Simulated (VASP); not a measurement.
# NbSiIr in VASP: further runs, part 2 of 2

VASP 6.6.1. The steps go on from the part before.

## 3. Single point, PBE

Contents of INCAR:

```
SYSTEM = NbSiIr
PREC = Accurate
ENCUT = 520
EDIFF = 1E-7
ISMEAR = -1
SIGMA = 0.1
LREAL = .FALSE.
LASPH = .TRUE.
NELM = 100
ALGO = Fast
ISIF = 2
LWAVE = .FALSE.
LCHARG = .FALSE.
GGA = PE
NBANDS = 64
```

Contents of KPOINTS:

```
Automatic mesh
0
G
  4 2 1
  0 0 0
```

Contents of POSCAR:

```
NbSiIr
1.0
    3.8391900000      0.0000000000      0.0000000000
   -0.3265100000      7.5004020000      0.0000000000
    0.0000000000      0.0000000000     16.9736970000
Si Nb Ir
4 4 4
Direct
    0.2198172921      0.3637479698      0.2545208625
    0.6741665271      0.8702777531      0.2797611504
    0.2468970024      0.1644038546      0.0490051166
    0.7285814267      0.6606061915      0.0787400058
    0.2521259614      0.6473843669      0.3413219878
    0.6937946349      0.1588509523      0.1725801986
    0.2306513171      0.8364375669      0.1547506710
    0.6811860133      0.3546523240      0.3510744300
    0.2378337886      0.4398980215      0.1089515737
    0.7186924408      0.9448036252      0.0263374561
    0.1645891868      0.0405964907      0.3024702868
    0.8033584316      0.5605820861      0.2211635450
```

Potentials or basis: VASP PAW PBE potentials, release 64 (Si, Nb_sv, Ir).

The run is started by

```bash
$ cat potpaw_PBE.64/Si/POTCAR potpaw_PBE.64/Nb_sv/POTCAR potpaw_PBE.64/Ir/POTCAR > POTCAR
$ mpirun -np 1 vasp_std > vasp.out
```

OUTCAR:

```text
SYSTEM = NbSiIr
   PREC = Accurate
   ENCUT = 520
   EDIFF = 1E-7
   ISMEAR = -1
   LREAL = .FALSE.
   LASPH = .TRUE.
   NELM = 100
   ISIF = 2
   GGA = PE

 ion  position               nearest neighbor table
   1  0.220  0.364  0.255-  12 2.29   8 2.42   9 2.54  11 2.56   5 2.59   8 2.64  12 2.69   6 2.80
                             6 2.85
   2  0.674  0.870  0.280-  11 2.26  11 2.41   5 2.51  12 2.60   7 2.73   6 2.83   5 3.02   7 3.03

   3  0.247  0.164  0.049-   9 2.31  10 2.53  10 2.59   6 2.71   6 2.98   7 3.05
   4  0.729  0.661  0.079-  10 2.31   9 2.51  12 2.55   7 2.63   9 2.67   7 2.70
   5  0.252  0.647  0.341-   2 2.51   1 2.59  12 2.73   8 2.81   2 3.02  12 3.03   8 3.04  11 3.06

   6  0.694  0.159  0.173-   3 2.71   1 2.80   2 2.83   1 2.85   7 2.96  10 2.96   3 2.98   9 3.00
                            11 3.01   9 3.10  11 3.10  12 3.14
   7  0.231  0.836  0.155-   4 2.63   4 2.70   2 2.73  12 2.82  11 2.96   6 2.96  10 2.96   2 3.03
                             3 3.05  10 3.07   9 3.08
   8  0.681  0.355  0.351-   1 2.42   1 2.64  12 2.72   5 2.81   5 3.04  11 3.13  11 3.17
   9  0.238  0.440  0.109-   3 2.31   4 2.51   1 2.54   4 2.67  12 2.71  12 3.00   6 3.00   7 3.08
                             6 3.10
  10  0.719  0.945  0.026-   4 2.31   3 2.53   3 2.59   6 2.96   7 2.96   7 3.07
  11  0.165  0.041  0.302-   2 2.26   2 2.41   1 2.56   7 2.96   6 3.01   5 3.06   6 3.10   8 3.13
                             8 3.17
  12  0.803  0.561  0.221-   1 2.29   4 2.55   2 2.60   1 2.69   9 2.71   8 2.72   5 2.73   7 2.82
                             9 3.00   5 3.03   6 3.14

  LATTYP: Found a simple monoclinic cell.
 ALAT       =     3.8391900000
 B/A-ratio  =     4.4211661835
 C/A-ratio  =     1.9554920458
 COS(beta)  =    -0.0434911436

  Lattice vectors:

 A1 = (   3.8391900000,   0.0000000000,   0.0000000000)
 A2 = (   0.0000000000,   0.0000000000, -16.9736970000)
 A3 = (  -0.3265100000,   7.5004020000,   0.0000000000)

Analysis of symmetry for initial positions (statically):
[... 159 lines left out ...]
  energy-cutoff  :      520.00
  volume of cell :      488.77
 maximum number of plane-waves:     13192
 NGX is ok and might be reduce to    30
   NGX = 15   NGY = 27   NGZ = 63

 number of electron     104.0000001 magnetization

 Free energy of the ion-electron system (eV)
  ---------------------------------------------------
  ext. energy  EPLUGINS =         0.00000000
  ---------------------------------------------------
  free energy    TOTEN  =       -96.51365033 eV

  energy without entropy =      -96.12312802  energy(sigma->0) =      -96.31838917

 E-fermi :   1.3312     XC(G=0):  -6.0326

 val. band max:        1.2868794783   @ k =   0.0000   0.0000   0.0000
 cond. band min:       1.3369075301   @ k =   0.2500   0.5000   0.0000
 fundamental gap:      0.0500280518
 Fermi energy:         1.3311560966

 k-point     1 :       0.0000    0.0000    0.0000
  band No.  band energies     occupation
      1     -54.1268      2.00000
      2     -53.9820      2.00000
      3     -53.7969      2.00000
      4     -53.7094      2.00000
      5     -30.2356      2.00000
      6     -30.1773      2.00000
[... 391 lines left out ...]
     63       3.3568      0.00000
     64       3.5126      0.00000

------------------------ aborting loop because EDIFF is reached ----------------------------------------

  FORCE on cell =-STRESS in cart. coord.  units (eV):
  Direction    XX          YY          ZZ          XY          YZ          ZX
  --------------------------------------------------------------------------------------
  -------------------------------------------------------------------------------------
  Total      -16.2139101    -16.4071646     -7.2285929      2.9742899      2.7707785      1.8303781
  in kB      -53.1493248    -53.7828144    -23.6953843      9.7497456      9.0826337      5.9999939
  external PRESSURE =     -43.5425078 kB  Pullay stress =       0.0000000 kB

 VOLUME and BASIS-vectors are now :
 -----------------------------------------------------------------------------
  energy-cutoff  :      520.00
  volume of cell :      488.77
      direct lattice vectors                 reciprocal lattice vectors
     3.839190000  0.000000000  0.000000000     0.260471610  0.011338937  0.000000000
    -0.326510000  7.500402000  0.000000000     0.000000000  0.133326187  0.000000000
     0.000000000  0.000000000 16.973697000     0.000000000  0.000000000  0.058914684

 POSITION                                       TOTAL-FORCE (eV/Angst)
 -----------------------------------------------------------------------------------
      0.72515      2.72826      4.32016         0.457842     -1.162268     -1.305085
      2.30410      6.52743      4.74858         0.242248     -0.351832     -0.395440
      0.89421      1.23309      0.83180        -0.486740     -1.887788     -0.409617
      2.58147      4.95481      1.33651        -0.066484     -1.808507     -0.178944
      0.75658      4.85564      5.79350        -0.756466     -0.227071     -0.181243
      2.61174      1.19145      2.92932         0.315075      0.283610      0.112106
      0.61241      6.27362      2.62669         0.092949      0.380336     -0.076205
      2.49941      2.66004      5.95903         0.746777     -0.387347      0.939817
      0.76946      3.29941      1.84931         0.456296      0.596657      0.851256
      2.45071      7.08641      0.44704         0.130056      1.593834      1.992365
      0.61863      0.30449      5.13404         0.946890      1.653110     -0.809487
      2.90121      4.20459      3.75396        -2.078442      1.317268     -0.539525
 -----------------------------------------------------------------------------------
    total drift:                               -0.000640      0.000718     -0.005436

  FREE ENERGIE OF THE ION-ELECTRON SYSTEM (eV)
  ---------------------------------------------------
  free  energy   TOTEN  =       -96.5136503304 eV

  energy  without entropy=      -96.1231280176  energy(sigma->0) =      -96.31838917
```

stdout:

```text
[... 32 lines left out ...]
 num prob  num prob  num prob  num prob  num prob  num prob  num prob  num prob  num prob  num prob  num prob  num prob  num prob  num prob  num prob  num prob  num prob  num prob  num prob  num prob  num prob  num prob  num prob  num prob  num prob  num prob  num prob  num prob  num prob  num prob  num prob  num prob  num prob  num prob  num prob  num prob  num prob  num prob  num prob  num prob  num prob  num prob  num prob  num prob  num prob  num prob  num prob  num prob  num prob  num prob  num prob  num prob  num prob  num prob  num prob  num prob  num prob  num prob  num prob  num prob  num prob  num prob  num prob  num prob  num prob  num prob  num prob  num prob  num prob  num prob  num prob  num prob  num prob  num prob  num prob  num prob  num prob  num prob  num prob  num prob  num prob  num prob
```

It took 16 min on 1 thread of Intel Xeon Platinum 8559C (Emerald Rapids), shared host; peak memory 0.57 GiB.

What came out:

- Free energy: -96.5137 eV
- Largest force: 2.555 eV/Å
- Band gap on the k mesh: none (metal or under the smearing width)

Forces on the atoms (eV/Å):
```
Si   0.458 -1.162 -1.305
Si   0.242 -0.352 -0.395
Si  -0.487 -1.888 -0.410
Si  -0.066 -1.809 -0.179
Nb  -0.756 -0.227 -0.181
Nb   0.315  0.284  0.112
Nb   0.093  0.380 -0.076
Nb   0.747 -0.387  0.940
Ir   0.456  0.597  0.851
Ir   0.130  1.594  1.992
Ir   0.947  1.653 -0.809
Ir  -2.078  1.317 -0.540
```

Caveat: the k mesh is coarse (spacing up to 0.42 Å⁻¹), so the values aren't converged. Spin-orbit coupling is left out, which matters for the levels of Ir.

## 4. Single point, PBE

Contents of INCAR:

```
PREC = Accurate
ENCUT = 520
EDIFF = 1E-7
ISMEAR = -1
SIGMA = 0.1
LREAL = F
LASPH = T
NELM = 100
ALGO = Fast
ISIF = 2
LWAVE = F
LCHARG = F
GGA = PE
NBANDS = 64
```

Contents of KPOINTS:

```
regular mesh
0
Gamma
  4 2 1
```

Contents of POSCAR:

```
NbSiIr
1.0
    3.8391900000      0.0000000000      0.0000000000
   -0.3265100000      7.5004020000      0.0000000000
    0.0000000000      0.0000000000     16.9736970000
Si Nb Ir
4 4 4
Direct
    0.2095256408      0.3367423506      0.2444118096
    0.6833276178      0.8726212275      0.2911567233
    0.2688319383      0.1699668898      0.0422461294
    0.7415678736      0.6478544750      0.0746401918
    0.2520286810      0.6245505241      0.3346220331
    0.6752091060      0.1524548951      0.1681712593
    0.2459548969      0.8388030402      0.1561662141
    0.7099790980      0.3564566273      0.3502032586
    0.2310578057      0.4389783374      0.1134848230
    0.6972457127      0.9537587452      0.0303749973
    0.1770790328      0.0451534464      0.2992471823
    0.8018705830      0.5647561291      0.2223208061
```

The run is started by

```bash
$ cat potpaw_PBE.64/Si/POTCAR potpaw_PBE.64/Nb_sv/POTCAR potpaw_PBE.64/Ir/POTCAR > POTCAR
$ mpirun -np 1 vasp_std > vasp.out
```

Wall time 16 min (1 thread of Intel Xeon Platinum 8559C (Emerald Rapids), shared host); peak memory 0.57 GiB.

The run converged. Its results:

```
Free energy            : -96.8057 eV
Largest force          : 2.300 eV/Å
Band gap on the k mesh : none (metal or under the smearing width)
```

Forces on the atoms (eV/Å):
```
Si   0.615  0.288  0.425
Si   0.117 -0.571 -0.713
Si  -1.358 -0.940 -0.228
Si  -0.237 -0.959  0.337
Nb  -0.668  0.561  0.251
Nb   1.119  0.020  0.257
Nb  -0.030 -0.346 -0.128
Nb  -0.111 -1.094  0.225
Ir   0.888  0.544 -1.062
Ir   0.798  0.500  1.674
Ir   0.817  0.908 -0.487
Ir  -1.949  1.090 -0.549
```

Levels at points of the mesh, in eV from the Fermi level:
```csv
k point,band 48,band 49,band 50,band 51,band 52,band 53,band 54,band 55,band 56,band 57
"(0.00, 0.00, 0.00)",-0.88,-0.61,-0.42,-0.05,0.09,0.18,0.29,0.55,0.60,0.92
"(0.50, 0.00, 0.00)",-0.78,-0.62,-0.48,-0.40,-0.28,-0.16,0.02,0.16,0.73,1.02
"(0.00, 0.50, 0.00)",-0.56,-0.45,-0.37,-0.09,-0.02,0.09,0.26,0.39,0.69,0.84
"(0.50, 0.50, 0.00)",-0.81,-0.55,-0.52,-0.45,-0.40,-0.22,0.16,0.41,0.49,0.77
```

Caveat: the k mesh is coarse (spacing up to 0.42 Å⁻¹), so the values aren't converged.
